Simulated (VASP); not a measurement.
A VASP 6.6.1 single-point calculation on LaSb

INCAR

```
AMIX = 0.2
GGA = PE
LWAVE = .FALSE.
NBANDS = 15
IBRION = -1
ENCUT = 520
ISMEAR = -1
LREAL = .FALSE.
NSW = 0
NELM = 86
SIGMA = 0.02
PREC = Accurate
LASPH = .TRUE.
IMIX = 1
ISIF = 2
EDIFF = 1E-7
LCHARG = .FALSE.
```

KPOINTS

```
KPOINTS created by Atomic Simulation Environment
0
Gamma
6 6 6
0 0 0
```

POSCAR

```
La Sb
 1.0000000000000000
     0.0000000000000000    3.6369724309000002    3.6369724309000002
     3.7508096679000000    0.0000000000000000    3.6369724309000002
     3.7508096679000000    3.6369724309000002    0.0000000000000000
 La  Sb
   1   1
Cartesian
  0.0000000000000000  0.0000000000000000  0.0000000000000000
  1.8754048339500000  1.8184862154500001  1.8184862154500001
```

The recommended PBE PAW datasets give the neutral cell 16 valence electrons.

Command

```
mpirun -np 1 vasp_std
```

Q: How does this run end, and what does it give?

A: It converged. Results: gap between bands v and c on the k mesh 1.29 eV; least direct gap on the k mesh 1.29 eV; pressure -0.9 GPa. Band v is the last that the valence electrons fill when counted band by band, and c is the next.

OSZICAR

```
N       E                     dE             d eps       ncg     rms          rms(c)
DAV:   1     0.138625231123E+03    0.13863E+03   -0.52350E+03   900   0.110E+03
DAV:   2     0.644586083753E+01   -0.13218E+03   -0.12296E+03  1201   0.171E+02
DAV:   3    -0.997322503941E+01   -0.16419E+02   -0.16120E+02  1322   0.103E+02
DAV:   4    -0.108409189119E+02   -0.86769E+00   -0.86599E+00  1617   0.194E+01
DAV:   5    -0.108619030632E+02   -0.20984E-01   -0.20964E-01  1245   0.305E+00    0.359E+00
DAV:   6    -0.106446141842E+02    0.21729E+00   -0.22059E-01  1276   0.208E+00    0.291E+00
DAV:   7    -0.105474198534E+02    0.97194E-01   -0.13193E-01  1439   0.141E+00    0.244E+00
DAV:   8    -0.105035328969E+02    0.43887E-01   -0.37608E-02  1302   0.838E-01    0.198E+00
DAV:   9    -0.104842625520E+02    0.19270E-01   -0.27364E-02  1578   0.855E-01    0.169E+00
DAV:  10    -0.104768194061E+02    0.74431E-02   -0.10542E-02  1579   0.546E-01    0.139E+00
...
DAV:  44    -0.104825118112E+02   -0.69196E-06   -0.10668E-07  1032   0.142E-03    0.246E-03
DAV:  45    -0.104825123404E+02   -0.52918E-06   -0.83267E-08  1009   0.130E-03    0.212E-03
DAV:  46    -0.104825127446E+02   -0.40421E-06   -0.65924E-08   890   0.124E-03    0.184E-03
DAV:  47    -0.104825130527E+02   -0.30815E-06   -0.52864E-08   940   0.122E-03    0.159E-03
DAV:  48    -0.104825132873E+02   -0.23462E-06   -0.44119E-08   808   0.126E-03    0.138E-03
DAV:  49    -0.104825134655E+02   -0.17820E-06   -0.39328E-08   730   0.134E-03    0.119E-03
DAV:  50    -0.104825136010E+02   -0.13544E-06   -0.34410E-08   681   0.140E-03    0.104E-03
DAV:  51    -0.104825137037E+02   -0.10275E-06   -0.30085E-08   667   0.138E-03    0.902E-04
DAV:  52    -0.104825137815E+02   -0.77826E-07   -0.26212E-08   702   0.135E-03
   1 F= -.10482514E+02 E0= -.10482514E+02  d E =-.161366E-12
```

On sound settings PBE gives a gap of 1.29 eV on its mesh and a pressure of -0.9 GPa for the intended cell.

The VASP run behind this (2 atoms in its input) took 3.2 min of wall time on one MPI rank of Intel Xeon Platinum 8488C. The host was shared, so the time is rough.
